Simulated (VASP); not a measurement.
# Na3Sc (Pm-3m) in VASP: further runs, part 2 of 2

VASP 6.6.1. The steps go on from the part before.

### Step 4. Relaxation of cell and atoms, PBEsol

This run uses another cell than the first one, of 35.20 Å³/atom.

The input, INCAR:

```
PREC = Accurate ; ENCUT = 600
EDIFF = 1E-6 ; ISMEAR = 1
SIGMA = 0.05 ; LREAL = False
LASPH = True ; NELM = 60
ALGO = Normal ; ISIF = 3
LWAVE = False ; LCHARG = False
GGA = PS ; IBRION = 2
NSW = 80 ; EDIFFG = -0.01
```

The input, KPOINTS:

```
Automatic mesh
0
Gamma
  5 5 5
```

The input, POSCAR:

```
Na3Sc
1.0
    5.2025000000      0.0000000000      0.0000000000
    0.0000000000      5.2025000000      0.0000000000
    0.0000000000      0.0000000000      5.2025000000
Sc Na
1 3
Direct
    0.0000000000      0.0000000000      0.0000000000
    0.0000000000      0.5000000000      0.5000000000
    0.5000000000      0.0000000000      0.5000000000
    0.5000000000      0.5000000000      0.0000000000
```

Potentials or basis: VASP PAW PBE potentials, release 64 (Sc_sv, Na_pv).

Command:

```bash
cat potpaw_PBE.64/Sc_sv/POTCAR potpaw_PBE.64/Na_pv/POTCAR > POTCAR
mpirun -np 1 vasp_std > vasp.out
```

OUTCAR:

```text
PREC = Accurate
   ENCUT = 600
   EDIFF = 1E-6
   ISMEAR = 1
   LREAL = False
   LASPH = True
   NELM = 60
   ISIF = 3
   GGA = PS
   IBRION = 2
   NSW = 80
   EDIFFG = -0.01

 ion  position               nearest neighbor table
   1  0.000  0.000  0.000-
   2  0.000  0.500  0.500-
   3  0.500  0.000  0.500-
   4  0.500  0.500  0.000-

  LATTYP: Found a simple cubic cell.
 ALAT       =     5.2025000000

  Lattice vectors:

 A1 = (   5.2025000000,   0.0000000000,   0.0000000000)
 A2 = (   0.0000000000,   5.2025000000,   0.0000000000)
 A3 = (   0.0000000000,   0.0000000000,   5.2025000000)

Analysis of symmetry for initial positions (statically):
=====================================================================
 Subroutine PRICEL returns:
 Original cell was already a primitive cell.

 Routine SETGRP: Setting up the symmetry group for a
 simple cubic supercell.

 Subroutine GETGRP returns: Found 48 space group operations
 (whereof 48 operations were pure point group operations)
 out of a pool of 48 trial point group operations.

The static configuration has the point symmetry O_h .

Analysis of symmetry for dynamics (positions and initial velocities):
=====================================================================
 Subroutine PRICEL returns:
 Original cell was already a primitive cell.

 Routine SETGRP: Setting up the symmetry group for a
 simple cubic supercell.

 Subroutine GETGRP returns: Found 48 space group operations
 (whereof 48 operations were pure point group operations)
 out of a pool of 48 trial point group operations.

The dynamic configuration has the point symmetry O_h .

 Subroutine INISYM returns: Found 48 space group operations
 (whereof 48 operations are pure point group operations),
 and found     1 'primitive' translations

----------------------------------------------------------------------------------------

                                     Primitive cell

  volume of cell :     140.8109

  direct lattice vectors                    reciprocal lattice vectors
     5.202500000  0.000000000  0.000000000     0.192215281  0.000000000  0.000000000
     0.000000000  5.202500000  0.000000000     0.000000000  0.192215281  0.000000000
     0.000000000  0.000000000  5.202500000     0.000000000  0.000000000  0.192215281

  length of vectors
     5.202500000  5.202500000  5.202500000     0.192215281  0.192215281  0.192215281

  position of ions in fractional coordinates (direct lattice)
     0.000000000  0.000000000  0.000000000
     0.000000000  0.500000000  0.500000000
     0.500000000  0.000000000  0.500000000
     0.500000000  0.500000000  0.000000000

  ion indices of the primitive-cell ions
   primitive index   ion index
                 1           1
                 2           2
                 3           3
                 4           4

----------------------------------------------------------------------------------------

 KPOINTS: Automatic mesh

Automatic generation of k-mesh.
 Grid dimensions read from file:
 generate k-points for:    5    5    5

 Generating k-lattice:

  Cartesian coordinates                     Fractional coordinates (reciprocal lattice)
     0.038443056  0.000000000  0.000000000     0.200000000  0.000000000  0.000000000
     0.000000000  0.038443056  0.000000000     0.000000000  0.200000000  0.000000000
     0.000000000  0.000000000  0.038443056     0.000000000  0.000000000  0.200000000

  Length of vectors
     0.038443056  0.038443056  0.038443056

  Shift w.r.t. Gamma in fractional coordinates (k-lattice)
     0.000000000  0.000000000  0.000000000

 Subroutine IBZKPT returns following result:
 ===========================================

 Found     10 irreducible k-points:

 Following reciprocal coordinates:
            Coordinates               Weight
  0.000000  0.000000  0.000000      1.000000
  0.200000  0.000000  0.000000      6.000000
  0.400000  0.000000  0.000000      6.000000
  0.200000  0.200000  0.000000     12.000000
  0.400000  0.200000  0.000000     24.000000
  0.400000  0.400000  0.000000     12.000000
  0.200000  0.200000  0.200000      8.000000
  0.400000  0.200000  0.200000     24.000000
  0.400000  0.400000  0.200000     24.000000
  0.400000  0.400000  0.400000      8.000000
   k-points           NKPTS =     10   k-points in BZ     NKDIM =     10   number of bands    NBANDS=     20
   number of dos      NEDOS =    301   number of ions     NIONS =      4
   total plane-waves  NPLWV =  74088
   dimension x,y,z NGX =    42 NGY =   42 NGZ =   42
   dimension x,y,z NGXF=    84 NGYF=   84 NGZF=   84
   ions per type =               1   3
   NGX,Y,Z   is equivalent  to a cutoff of  13.42, 13.42, 13.42 a.u.
   NGXF,Y,Z  is equivalent  to a cutoff of  26.84, 26.84, 26.84 a.u.
 SYSTEM =  unknown system
   PREC   = accura    normal or accurate (medium, high low for compatibility)
   ISTART =      0    job   : 0-new  1-cont  2-samecut
   ICHARG =      2    charge: 1-file 2-atom 10-const
   ISPIN  =      1    spin polarized calculation?
   LNONCOLLINEAR =      F non collinear calculations
   LSORBIT =      F    spin-orbit coupling
   LASPH  =      T    aspherical Exc in radial PAW
   ENCUT  =  600.0 eV  44.10 Ry    6.64 a.u.  10.39 10.39 10.39*2*pi/ulx,y,z
   NELM   =     60;   NELMIN=  2; NELMDL= -5     # of ELM steps
   EDIFF  = 0.1E-05   stopping-criterion for ELM
   LREAL  =      F    real-space projection
   EDIFFG = -.1E-01   stopping-criterion for IOM
   NSW    =     80    number of steps for IOM
   IBRION =      2    ionic relax: 0-MD 1-quasi-New 2-CG
   NFREE  =      1    steps in history (QN), initial steepest desc. (CG)
   ISIF   =      3    stress and relaxation
   ISYM   =      2    0-nonsym 1-usesym 2-fastsym
   POTIM  = 0.5000    time-step for ionic-motion
   TEBEG  =    0.0;   TEEND  =   0.0 temperature during run
   PSTRESS=    0.0 pullay stress
   NELECT =      32.0000    total number of electrons
   NUPDOWN=      -1.0000    fix difference up-down
   EMIN   =  10.00;   EMAX   =-10.00  energy-range for DOS
   EFERMI =   0.00;   METHOD = LEGACY
   ISMEAR =     1;   SIGMA  =   0.05  broadening in eV -4-tet -1-fermi 0-gaus
   EFERMI_NEDOS =   21; number of points for ismear=-14 and -15
   IALGO  =     38    algorithm
   IMIX   =      4    mixing-type and parameters
     AMIX     =   0.40;   BMIX     =  1.00
     AMIX_MAG =   1.60;   BMIX_MAG =  1.00
  volume/ion in A,a.u.               =      35.20       237.56
  Fermi-wavevector in a.u.,A,eV,Ry     =   0.999032  1.887897 13.579498  0.998065
  Thomas-Fermi vector in A             =   2.131295
   LORBIT       =      0    0 simple, 1 ext, 2 COOP (PROOUT), +10 PAW based schemes
   GGA     = PS    functional components
   LHFCALC =     F    Hartree Fock is set to
   AEXX    =    0.0000 exact exchange contribution
   IVDW    =     0    specifies the selected vdW correction
   LEPSILON=     F    determine dielectric tensor
   LRPA    =     F    only Hartree local field effects (RPA)
 conjugate gradient relaxation of ions
 non-spin polarized calculation
 Methfessel and Paxton  Order N= 1 SIGMA  =   0.05
  energy-cutoff  :      600.00
  volume of cell :      140.81
 maximum number of plane-waves:      4719
 NGX is ok and might be reduce to    42
   NGX = 21   NGY = 21   NGZ = 21

--------------------------------------- Ionic step        1  -------------------------------------------

 number of electron      31.9999991 magnetization

 Free energy of the ion-electron system (eV)
  ---------------------------------------------------
  ext. energy  EPLUGINS =         0.00000000
  ---------------------------------------------------
  free energy    TOTEN  =        -8.89677475 eV

  energy without entropy =       -8.89037770  energy(sigma->0) =       -8.89464240

------------------------ aborting loop because EDIFF is reached ----------------------------------------

  FORCE on cell =-STRESS in cart. coord.  units (eV):
  Direction    XX          YY          ZZ          XY          YZ          ZX
  --------------------------------------------------------------------------------------
  -------------------------------------------------------------------------------------
  Total       -1.3153439     -1.3153439     -1.3153439     -0.0000000     -0.0000000     -0.0000000
  in kB      -14.9662717    -14.9662717    -14.9662717     -0.0000000     -0.0000000     -0.0000000
  external PRESSURE =     -14.9662717 kB  Pullay stress =       0.0000000 kB
[... 99 lines left out ...]
  energy  without entropy=       -8.9794268233  energy(sigma->0) =       -8.98346059

--------------------------------------- Ionic step        4  -------------------------------------------

 number of electron      31.9999989 magnetization

 Free energy of the ion-electron system (eV)
  ---------------------------------------------------
  ext. energy  EPLUGINS =         0.00000000
  ---------------------------------------------------
  free energy    TOTEN  =        -8.98748259 eV

  energy without entropy =       -8.98156897  energy(sigma->0) =       -8.98551138

 E-fermi :   1.1325     XC(G=0):  -7.5863

 val. band max:        1.1170714030   @ k =   0.4000   0.2000   0.0000
 cond. band min:       1.1341471698   @ k =   0.4000   0.4000   0.2000
 fundamental gap:      0.0170757667
 Fermi energy:         1.1324854197

 k-point     1 :       0.0000    0.0000    0.0000
  band No.  band energies     occupation
      1     -49.4575      2.00000
      2     -28.1492      2.00000
      3     -28.1492      2.00000
      4     -28.1492      2.00000
      5     -22.9990      2.00000
      6     -22.9990      2.00000
[... 12 lines left out ...]
     19       1.9295     -0.00000
[... 237 lines left out ...]
  FREE ENERGIE OF THE ION-ELECTRON SYSTEM (eV)
  ---------------------------------------------------
  free  energy   TOTEN  =        -8.9874825880 eV

  energy  without entropy=       -8.9815689746  energy(sigma->0) =       -8.98551138

 reached required accuracy - stopping structural energy minimisation
```

CONTCAR:

```text
Na3Sc
   1.00000000000000
     4.9741133562159430   -0.0000000000000000   -0.0000000000000000
    -0.0000000000000000    4.9741133562159430    0.0000000000000000
     0.0000000000000000   -0.0000000000000000    4.9741133562159430
  Sc              Na
     1     3
Direct
     0.0000000000000000    0.0000000000000000    0.0000000000000000
     0.0000000000000000    0.5000000000000000    0.5000000000000000
     0.5000000000000000    0.0000000000000000    0.5000000000000000
     0.5000000000000000    0.5000000000000000    0.0000000000000000

  0.00000000E+00  0.00000000E+00  0.00000000E+00
  0.00000000E+00  0.00000000E+00  0.00000000E+00
  0.00000000E+00  0.00000000E+00  0.00000000E+00
  0.00000000E+00  0.00000000E+00  0.00000000E+00
```

Run time: 49 s. Hardware: 1 thread of Intel Xeon 6975P-C (Granite Rapids), shared host; peak memory 0.27 GiB.

What came out:

```yaml
Free_energy: -8.9875 eV
Relaxed_volume: 30.77 Å³/atom
Relaxed_cell: a = 4.974 Å, b = 4.974 Å, c = 4.974 Å, α = 90.00°, β = 90.00°, γ = 90.00°
Space_group_after_relaxing_to_0.1_Å: Pm-3m (No. 221)
Energy_gained_by_relaxing: 22.7 meV/atom
Ionic_steps: 4
Pressure_after_relaxing: 0.0 GPa
Band_gap_on_the_k_mesh: zero (bands 16 and 17 overlap by 0.28 eV)
```

The path:
| step | energy change (eV) | largest force (eV/Å) | pressure (GPa) | volume (Å³) |
| --- | --- | --- | --- | --- |
| 1 | 0.0000 | 0.0000 | -1.50 | 140.81 |
| 2 | -0.0528 | 0.0000 | -1.04 | 134.22 |
| 3 | -0.0887 | 0.0000 | -0.27 | 125.73 |
| 4 | -0.0907 | 0.0000 | 0.02 | 123.07 |

Final structure:
```
Sc Na
1.0
     4.97411    0.00000    0.00000
     0.00000    4.97411    0.00000
     0.00000    0.00000    4.97411
Sc Na
1 3
Cartesian
  0.0000 0.0000 0.0000
  0.0000 2.4871 2.4871
  2.4871 0.0000 2.4871
  2.4871 2.4871 0.0000
```

Levels at points of the mesh, in eV from the Fermi level:
| k point | band 14 | band 15 | band 16 | band 17 | band 18 | band 19 |
| --- | --- | --- | --- | --- | --- | --- |
| (0.00, 0.00, 0.00) | -3.90 | -0.08 | -0.08 | 0.80 | 0.80 | 0.80 |

Caveat: the PAW data sets were made with another functional, which shifts forces and pressure a little.

### Step 5. Overview

| task | cell | cutoff (eV) | gap on the mesh (eV) | pressure (GPa) |
| --- | --- | --- | --- | --- |
| single point | a = 4.984 Å, 4 atoms | 520 | none | 0.0 |
| relaxation of cell and atoms | relaxed from a = 4.984 Å, 4 atoms | 600 | none | 0.0 |
| relaxation of cell and atoms | relaxed from a = 5.202 Å, 4 atoms | 600 | none | 0.0 |

Alike in all rows: level PBEsol; potentials or basis VASP PAW PBE potentials, release 64 (Sc_sv, Na_pv); no spin polarisation; k mesh 5 × 5 × 5; smearing methfessel-paxton 0.05 eV.

Caveats: the PAW data sets were made with another functional, which shifts forces and pressure a little; the relaxation stopped at its first step, so nothing moved (at least some runs).

Total energies depend on the potentials used, so only differences within one code and one set of settings carry meaning.
